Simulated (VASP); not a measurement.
These are r2SCAN meta-GGA, VASP's PBE PAW potentials (set 64) (plane waves; VASP 6.6.1) values and carry that method's errors.

VASP input:

### KPOINTS_OPT
```
k-points along high-symmetry lines
6
Line-mode
Reciprocal
  0.000000   0.000000   0.000000 ! GAMMA
  0.500000  -0.000000   0.000000 ! M

  0.500000  -0.000000   0.000000 ! M
  0.333333   0.333333   0.000000 ! K

  0.333333   0.333333   0.000000 ! K
  0.000000   0.000000   0.000000 ! GAMMA

  0.000000   0.000000   0.000000 ! GAMMA
  0.000000   0.000000   0.500000 ! A

  0.000000   0.000000   0.500000 ! A
  0.500000  -0.000000   0.500000 ! L

  0.500000  -0.000000   0.500000 ! L
  0.333333   0.333333   0.500000 ! H

  0.333333   0.333333   0.500000 ! H
  0.000000   0.000000   0.500000 ! A

  0.500000  -0.000000   0.500000 ! L
  0.500000  -0.000000   0.000000 ! M

  0.333333   0.333333   0.500000 ! H
  0.333333   0.333333   0.000000 ! K
```

**INCAR**
```
# general
SYSTEM  = PbI2
PREC    = Accurate
ENCUT   = 400
LREAL   = .FALSE.
LASPH   = .TRUE.

# electronic loop
EDIFF   = 1E-7
NELM    = 100
ALGO    = Normal
LMAXMIX = 4
LMIXTAU = .TRUE.

# smearing
ISMEAR  = -5

# functional
METAGGA = R2SCAN

# ions
ISIF    = 2

# output
LWAVE   = .FALSE.
LCHARG  = .FALSE.
LORBIT  = 11
NEDOS   = 601

# other
LEFG    = .TRUE.
```

POSCAR:
```
PbI2
1
    2.3136619030    -4.0073801331     0.0000000000
    2.3136619030     4.0073801331     0.0000000000
    0.0000000000     0.0000000000     7.2445345680
Pb I
1 2
Direct
  0.0000000000   0.0000000000   0.0000000000
  0.3333330000   0.6666670000   0.2572128700
  0.6666670000   0.3333330000   0.7427871300
```

File KPOINTS:
```
Automatic mesh
0
Gamma
6 6 4
0 0 0
```

POTCAR, in this order: Pb_d I (PBE.64 set). Program: vasp_std.

Unless said otherwise, spin-orbit coupling is left out, though it shifts the bands of the heavy elements here.

Predict the energy per atom (σ→0), band gap (over mesh and band path).

The energy per atom (σ→0) is -35.896 eV/atom and the band gap (over mesh and band path) is 2.73 eV.

### OSZICAR
```
...
DAV:  24    -0.107689017433E+03    0.31033E-05   -0.20123E-07   756   0.572E-03    0.889E-04
DAV:  25    -0.107689018677E+03   -0.12444E-05   -0.35464E-07   704   0.615E-03    0.964E-04
DAV:  26    -0.107689017909E+03    0.76880E-06   -0.48445E-08   438   0.272E-03    0.848E-04
DAV:  27    -0.107689017929E+03   -0.20777E-07   -0.12183E-07   528   0.218E-03
   1 F= -.10768902E+03 E0= -.10768902E+03  d E =0.000000E+00
       N       E                     dE             ncg
       N       E                     dE             ncg
       N       E                     dE             ncg
```

The compound is PbI2 in the 1T layered structure. It was relaxed first, which changed the volume by +7 %.
